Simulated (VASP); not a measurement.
# ScHg (Fm-3m) in VASP: notebook

Runs on ScHg. Level: PBEsol. Tasks: single point, relaxation of cell and atoms.

All numbers are computed with VASP 6.6.1; they aren't measurements. Logs are shortened: lines on timing, memory, paths and dates and some standing lists are left out, and cuts for length are marked.

## Step 1: The cell of the first run

It takes space group Fm-3m (No. 225, cubic). Conventional cell: a = 5.732 Å, b = 5.732 Å, c = 5.732 Å, α = 90.00°, β = 90.00°, γ = 90.00°. Within 3.8 Å of Sc (site symmetry m-3m) lie 6 Hg at 2.87 Å. Hg (site symmetry m-3m) has 6 Sc at 2.87 Å within 3.8 Å.

## Step 2: Single point, PBEsol

File INCAR:

```
PREC = Accurate ; ENCUT = 500
EDIFF = 1E-6 ; ISMEAR = 1
SIGMA = 0.05 ; LREAL = False
LASPH = True ; NELM = 120
ALGO = Normal ; ISIF = 2
LWAVE = False ; LCHARG = False
GGA = PS ; NBANDS = 18
GGA_COMPAT = False
```

File KPOINTS:

```
Automatic mesh
0
Gamma
  8 8 8
```

File POSCAR:

```
ScHg
1.0
    0.0000000000      2.8659893079      2.8659893079
    2.8659893079      0.0000000000      2.8659893079
    2.8659893079      2.8659893079      0.0000000000
Sc Hg
1 1
Direct
    0.0000000000      0.0000000000      0.0000000000
    0.5000000000      0.5000000000      0.5000000000
```

Potentials or basis: VASP PAW PBE potentials, release 64 (Sc_sv, Hg).

The run is started by

```
cat potpaw_PBE.64/Sc_sv/POTCAR potpaw_PBE.64/Hg/POTCAR > POTCAR
mpirun -np 1 vasp_std > vasp.out
```

OUTCAR:

```text
PREC = Accurate
   ENCUT = 500
   EDIFF = 1E-6
   ISMEAR = 1
   LREAL = False
   LASPH = True
   NELM = 120
   ISIF = 2
   GGA = PS

 ion  position               nearest neighbor table
   1  0.000  0.000  0.000-   2 2.87   2 2.87   2 2.87   2 2.87   2 2.87   2 2.87
   2  0.500  0.500  0.500-   1 2.87   1 2.87   1 2.87   1 2.87   1 2.87   1 2.87

  LATTYP: Found a face centered cubic cell.
 ALAT       =     5.7319786158

  Lattice vectors:

 A1 = (   0.0000000000,   2.8659893079,   2.8659893079)
 A2 = (   2.8659893079,   0.0000000000,   2.8659893079)
 A3 = (   2.8659893079,   2.8659893079,   0.0000000000)

Analysis of symmetry for initial positions (statically):
=====================================================================
 Subroutine PRICEL returns:
 Original cell was already a primitive cell.

 Routine SETGRP: Setting up the symmetry group for a
 face centered cubic supercell.

 Subroutine GETGRP returns: Found 48 space group operations
 (whereof 48 operations were pure point group operations)
 out of a pool of 48 trial point group operations.

The static configuration has the point symmetry O_h .

Analysis of symmetry for dynamics (positions and initial velocities):
=====================================================================
 Subroutine PRICEL returns:
 Original cell was already a primitive cell.

 Routine SETGRP: Setting up the symmetry group for a
 face centered cubic supercell.

 Subroutine GETGRP returns: Found 48 space group operations
 (whereof 48 operations were pure point group operations)
 out of a pool of 48 trial point group operations.

The dynamic configuration has the point symmetry O_h .

 Subroutine INISYM returns: Found 48 space group operations
 (whereof 48 operations are pure point group operations),
 and found     1 'primitive' translations

----------------------------------------------------------------------------------------

                                     Primitive cell

  volume of cell :      47.0819

  direct lattice vectors                    reciprocal lattice vectors
     0.000000000  2.865989308  2.865989308    -0.174459827  0.174459827  0.174459827
     2.865989308  0.000000000  2.865989308     0.174459827 -0.174459827  0.174459827
     2.865989308  2.865989308  0.000000000     0.174459827  0.174459827 -0.174459827

  length of vectors
     4.053120949  4.053120949  4.053120949     0.302173285  0.302173285  0.302173285

  position of ions in fractional coordinates (direct lattice)
     0.000000000  0.000000000  0.000000000
     0.500000000  0.500000000  0.500000000

  ion indices of the primitive-cell ions
   primitive index   ion index
                 1           1
                 2           2

----------------------------------------------------------------------------------------

 KPOINTS: Automatic mesh

Automatic generation of k-mesh.
 Grid dimensions read from file:
 generate k-points for:    8    8    8

 Generating k-lattice:

  Cartesian coordinates                     Fractional coordinates (reciprocal lattice)
    -0.021807478  0.021807478  0.021807478     0.125000000  0.000000000  0.000000000
     0.021807478 -0.021807478  0.021807478     0.000000000  0.125000000  0.000000000
     0.021807478  0.021807478 -0.021807478     0.000000000  0.000000000  0.125000000

  Length of vectors
     0.037771661  0.037771661  0.037771661

  Shift w.r.t. Gamma in fractional coordinates (k-lattice)
     0.000000000  0.000000000  0.000000000

 Subroutine IBZKPT returns following result:
 ===========================================

 Found     29 irreducible k-points:

 Following reciprocal coordinates:
            Coordinates               Weight
  0.000000  0.000000  0.000000      1.000000
  0.125000  0.000000  0.000000      8.000000
  0.250000  0.000000  0.000000      8.000000
  0.375000  0.000000  0.000000      8.000000
  0.500000  0.000000  0.000000      4.000000
  0.125000  0.125000  0.000000      6.000000
[... 16 lines left out ...]
  0.500000  0.250000  0.125000     48.000000
 -0.375000  0.250000  0.125000     24.000000
 [... further k-points ...]
   k-points           NKPTS =     29   k-points in BZ     NKDIM =     29   number of bands    NBANDS=     18
   number of dos      NEDOS =    301   number of ions     NIONS =      2
   total plane-waves  NPLWV =  27000
   dimension x,y,z NGX =    30 NGY =   30 NGZ =   30
   dimension x,y,z NGXF=    60 NGYF=   60 NGZF=   60
   ions per type =               1   1
   NGX,Y,Z   is equivalent  to a cutoff of  12.31, 12.31, 12.31 a.u.
   NGXF,Y,Z  is equivalent  to a cutoff of  24.61, 24.61, 24.61 a.u.
 SYSTEM =  unknown system
   PREC   = accura    normal or accurate (medium, high low for compatibility)
   ISTART =      0    job   : 0-new  1-cont  2-samecut
   ICHARG =      2    charge: 1-file 2-atom 10-const
   ISPIN  =      1    spin polarized calculation?
   LNONCOLLINEAR =      F non collinear calculations
   LSORBIT =      F    spin-orbit coupling
   LASPH  =      T    aspherical Exc in radial PAW
   ENCUT  =  500.0 eV  36.75 Ry    6.06 a.u.   7.39  7.39  7.39*2*pi/ulx,y,z
   NELM   =    120;   NELMIN=  2; NELMDL= -5     # of ELM steps
   EDIFF  = 0.1E-05   stopping-criterion for ELM
   LREAL  =      F    real-space projection
   EDIFFG = 0.1E-04   stopping-criterion for IOM
   NSW    =      0    number of steps for IOM
   IBRION =     -1    ionic relax: 0-MD 1-quasi-New 2-CG
   NFREE  =      0    steps in history (QN), initial steepest desc. (CG)
   ISIF   =      2    stress and relaxation
   ISYM   =      2    0-nonsym 1-usesym 2-fastsym
   POTIM  = 0.5000    time-step for ionic-motion
   TEBEG  =    0.0;   TEEND  =   0.0 temperature during run
   PSTRESS=    0.0 pullay stress
   NELECT =      23.0000    total number of electrons
   NUPDOWN=      -1.0000    fix difference up-down
   EMIN   =  10.00;   EMAX   =-10.00  energy-range for DOS
   EFERMI =   0.00;   METHOD = LEGACY
   ISMEAR =     1;   SIGMA  =   0.05  broadening in eV -4-tet -1-fermi 0-gaus
   EFERMI_NEDOS =   21; number of points for ismear=-14 and -15
   IALGO  =     38    algorithm
   IMIX   =      4    mixing-type and parameters
     AMIX     =   0.40;   BMIX     =  1.00
     AMIX_MAG =   1.60;   BMIX_MAG =  1.00
  volume/ion in A,a.u.               =      23.54       158.86
  Fermi-wavevector in a.u.,A,eV,Ry     =   1.289336  2.436492 22.618163  1.662388
  Thomas-Fermi vector in A             =   2.421235
   LORBIT       =      0    0 simple, 1 ext, 2 COOP (PROOUT), +10 PAW based schemes
   GGA     = PS    functional components
   LHFCALC =     F    Hartree Fock is set to
   AEXX    =    0.0000 exact exchange contribution
   IVDW    =     0    specifies the selected vdW correction
   LEPSILON=     F    determine dielectric tensor
   LRPA    =     F    only Hartree local field effects (RPA)
 non-spin polarized calculation
 Methfessel and Paxton  Order N= 1 SIGMA  =   0.05
  energy-cutoff  :      500.00
  volume of cell :       47.08
 maximum number of plane-waves:      1243
 NGX is ok and might be reduce to    30
   NGX = 15   NGY = 15   NGZ = 15

 number of electron      22.9999998 magnetization

 Free energy of the ion-electron system (eV)
  ---------------------------------------------------
  ext. energy  EPLUGINS =         0.00000000
  ---------------------------------------------------
  free energy    TOTEN  =        -7.59040198 eV

  energy without entropy =       -7.58989991  energy(sigma->0) =       -7.59023462

 E-fermi :   3.6307     XC(G=0): -10.5740

 val. band max:        3.6193107339   @ k =  -0.3750   0.1250   0.0000
 cond. band min:       3.6407506014   @ k =   0.5000   0.1250   0.0000
 fundamental gap:      0.0214398675
 Fermi energy:         3.6306839946

 k-point     1 :       0.0000    0.0000    0.0000
  band No.  band energies     occupation
      1     -46.3764      2.00000
      2     -25.0735      2.00000
      3     -25.0735      2.00000
      4     -25.0735      2.00000
      5      -4.4324      2.00000
      6      -4.3300      2.00000
[... 10 lines left out ...]
     17       9.7924      0.00000
     18       9.7924      0.00000

 k-point     2 :       0.1250    0.0000    0.0000
  band No.  band energies     occupation
      1     -46.3758      2.00000
      2     -25.0812      2.00000
      3     -25.0754      2.00000
      4     -25.0754      2.00000
      5      -4.2926      2.00000
      6      -4.2926      2.00000
[... 10 lines left out ...]
     17      10.2464      0.00000
     18      10.2464      0.00000

 k-point     3 :       0.2500    0.0000    0.0000
  band No.  band energies     occupation
      1     -46.3744      2.00000
      2     -25.0997      2.00000
      3     -25.0801      2.00000
      4     -25.0801      2.00000
      5      -4.2102      2.00000
      6      -4.2102      2.00000
[... 10 lines left out ...]
     17      11.1008      0.00000
     18      11.1009      0.00000

 k-point     4 :       0.3750    0.0000    0.0000
  band No.  band energies     occupation
      1     -46.3730      2.00000
      2     -25.1181      2.00000
      3     -25.0847      2.00000
      4     -25.0847      2.00000
      5      -4.1759      2.00000
      6      -4.1371      2.00000
[... 375 lines left out ...]
      4     -25.0837      2.00000
      5      -4.2547      2.00000
      6      -4.1797      2.00000
[... 10 lines left out ...]
     17       8.0197      0.00000
     18      10.2142      0.00000

 k-point    23 :       0.5000    0.2500    0.1250
  band No.  band energies     occupation
      1     -46.3725      2.00000
      2     -25.1140      2.00000
      3     -25.0918      2.00000
      4     -25.0877      2.00000
      5      -4.2310      2.00000
      6      -4.1358      2.00000
[... 10 lines left out ...]
     17       8.2778      0.00000
     18       9.5252      0.00000

 k-point    24 :      -0.3750    0.2500    0.1250
  band No.  band energies     occupation
      1     -46.3721      2.00000
      2     -25.1170      2.00000
      3     -25.0949      2.00000
      4     -25.0894      2.00000
      5      -4.2153      2.00000
      6      -4.1087      2.00000
[... 10 lines left out ...]
     17       8.6925      0.00000
     18       9.0458      0.00000

 [... further k-points ...]

------------------------ aborting loop because EDIFF is reached ----------------------------------------

  FORCE on cell =-STRESS in cart. coord.  units (eV):
  Direction    XX          YY          ZZ          XY          YZ          ZX
  --------------------------------------------------------------------------------------
  -------------------------------------------------------------------------------------
  Total        0.0435737      0.0435737      0.0435737      0.0000000     -0.0000000     -0.0000000
  in kB        1.4827959      1.4827959      1.4827959      0.0000000     -0.0000000     -0.0000000
  external PRESSURE =       1.4827959 kB  Pullay stress =       0.0000000 kB

 VOLUME and BASIS-vectors are now :
 -----------------------------------------------------------------------------
  energy-cutoff  :      500.00
  volume of cell :       47.08
      direct lattice vectors                 reciprocal lattice vectors
     0.000000000  2.865989308  2.865989308    -0.174459827  0.174459827  0.174459827
     2.865989308  0.000000000  2.865989308     0.174459827 -0.174459827  0.174459827
     2.865989308  2.865989308  0.000000000     0.174459827  0.174459827 -0.174459827

 POSITION                                       TOTAL-FORCE (eV/Angst)
 -----------------------------------------------------------------------------------
      0.00000      0.00000      0.00000         0.000000     -0.000000     -0.000000
      2.86599      2.86599      2.86599        -0.000000      0.000000      0.000000
 -----------------------------------------------------------------------------------
    total drift:                               -0.000000      0.000000      0.000000

  FREE ENERGIE OF THE ION-ELECTRON SYSTEM (eV)
  ---------------------------------------------------
  free  energy   TOTEN  =        -7.5904019826 eV

  energy  without entropy=       -7.5898999084  energy(sigma->0) =       -7.59023462
```

Wall time 26 s (1 thread of AMD EPYC 7R43 (Zen 3), shared host); peak memory 0.15 GiB.

What came out:

```
Free energy            : -7.5904 eV
Pressure               : 0.1 GPa
Band gap on the k mesh : zero (an odd number of electrons rules out a gap without spin polarisation)
```

Levels at points of the mesh, in eV from the Fermi level:
| k point | band 9 | band 10 | band 11 | band 12 | band 13 | band 14 |
| --- | --- | --- | --- | --- | --- | --- |
| (0.00, 0.00, 0.00) | -7.75 | -7.75 | 1.36 | 1.36 | 1.36 | 2.18 |
| (0.50, 0.00, 0.00) | -7.40 | -4.84 | -3.18 | -0.15 | -0.15 | 1.78 |
| (0.50, 0.50, 0.00) | -7.30 | -5.09 | -1.74 | 0.63 | 2.09 | 2.09 |

Caveat: the PAW data sets were made with another functional, which shifts forces and pressure a little; spin-orbit coupling is left out, which moves the levels of the heavy elements.

(Part 1 of 3 ends here.)
